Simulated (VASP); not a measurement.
Level of theory: PBE GGA with D3 dispersion (zero damping), VASP's PBE PAW potentials (set 64) (plane waves; VASP).

A VASP calculation is set up with these files.

### POSCAR
```
NbC
1
    0.0000000000     2.2287220333     2.2287220333
    2.2287220333     0.0000000000     2.2287220333
    2.2287220333     2.2287220333     0.0000000000
Nb C
1 1
Direct
  0.0000000000   0.0000000000   0.0000000000
  0.5000000000   0.5000000000   0.5000000000
```

INCAR:
```
# general
SYSTEM =NbC
PREC   =Accurate
ENCUT  =520
LREAL  =.FALSE.
LASPH  =.TRUE.
ICHARG =11

# electronic loop
EDIFF  =1E-7
NELM   =100
ALGO   =Normal
LMAXMIX=4

# smearing
ISMEAR =0
SIGMA  =0.05

# functional
GGA    =PE
IVDW   =11

# output
LWAVE  =.FALSE.
LCHARG =.FALSE.
LORBIT =11
```

KPOINTS:
```
k-points along high-symmetry lines
15
Line-mode
Reciprocal
  0.000000   0.000000   0.000000 ! GAMMA
  0.500000   0.000000   0.500000 ! X

  0.500000   0.000000   0.500000 ! X
  0.625000   0.250000   0.625000 ! U

  0.375000   0.375000   0.750000 ! K
  0.000000   0.000000   0.000000 ! GAMMA

  0.000000   0.000000   0.000000 ! GAMMA
  0.500000   0.500000   0.500000 ! L

  0.500000   0.500000   0.500000 ! L
  0.500000   0.250000   0.750000 ! W

  0.500000   0.250000   0.750000 ! W
  0.500000   0.000000   0.500000 ! X
```

POTCAR, in this order: Nb_sv C (PBE.64 set). Program: vasp_std. Read from the step before: CHGCAR.

What VASP printed:

File OSZICAR:
```
       N       E                     dE             d eps       ncg     rms          rms(c)
DAV:   1     0.154487411103E+03    0.15449E+03   -0.94583E+03  2160   0.142E+03
DAV:   2    -0.886936095380E+01   -0.16336E+03   -0.15748E+03  2456   0.496E+02
DAV:   3    -0.171279751819E+02   -0.82586E+01   -0.77016E+01  3184   0.898E+01
DAV:   4    -0.176744650956E+02   -0.54649E+00   -0.53798E+00  3340   0.214E+01
DAV:   5    -0.176960833162E+02   -0.21618E-01   -0.21419E-01  3192   0.360E+00
DAV:   6    -0.176971489966E+02   -0.10657E-02   -0.10635E-02  3308   0.566E-01
DAV:   7    -0.176971659068E+02   -0.16910E-04   -0.16905E-04  3028   0.578E-02
DAV:   8    -0.176971675518E+02   -0.16451E-05   -0.16433E-05  2924   0.881E-03
DAV:   9    -0.176971676062E+02   -0.54337E-07   -0.54603E-07  2000   0.202E-03
   1 F= -.18345647E+02 E0= -.18344998E+02  d E =-.129745E-02
```

OUTCAR:
```
 val. band max:       12.1131336867   @ k =   0.5000   0.1071   0.6071

 cond. band min:      12.1247026916   @ k =   0.0357   0.0357   0.0357



 k-point     1 :       0.0000    0.0000    0.0000
  band No.  band energies     occupation
      1     -43.0477      2.00000
      2     -18.7474      2.00000
      3     -18.7474      2.00000
      4     -18.7474      2.00000
      5      -0.7975      2.00000
      6      11.3774      2.00000
      7      11.3774      2.00000
      8      11.3774      2.00000
      9      12.4669      0.00000
     10      12.4669      0.00000
     11      12.4669      0.00000
     12      13.0603      0.00000

 k-point     2 :       0.0357    0.0000    0.0357
  band No.  band energies     occupation
      1     -43.0458      2.00000
      2     -18.7582      2.00000
      3     -18.7512      2.00000
      4     -18.7512      2.00000
      5      -0.7535      2.00000
      6      11.2649      2.00000
      7      11.2649      2.00000
      8      11.3237      2.00000
      9      11.6668      2.00000
     10      12.6391      0.00000
     11      12.6391      0.00000
     12      13.0779      0.00000

 k-point     3 :       0.0714    0.0000    0.0714
  band No.  band energies     occupation
      1     -43.0404      2.00000
      2     -18.7900      2.00000
      3     -18.7622      2.00000
      4     -18.7622      2.00000
      5      -0.6251      2.00000
      6      10.6699      2.00000
      7      11.0476      2.00000
      8      11.0476      2.00000
      9      11.1701      2.00000
     10      13.0327      0.00000
     11      13.0327      0.00000
     12      13.1301      0.00000

 k-point     4 :       0.1071    0.0000    0.1071
  band No.  band energies     occupation
      1     -43.0317      2.00000
      2     -18.8405      2.00000
      3     -18.7799      2.00000
      4     -18.7799      2.00000
      5      -0.4226      2.00000
      6       9.7314      2.00000
      7      10.8414      2.00000
...
```

The density is held fixed in this step, so its total energy and stress have no physical meaning.

The compound is NbC in the rock salt structure. It was relaxed first. The electron count is odd and the run is not spin-polarised, which forces a metal.
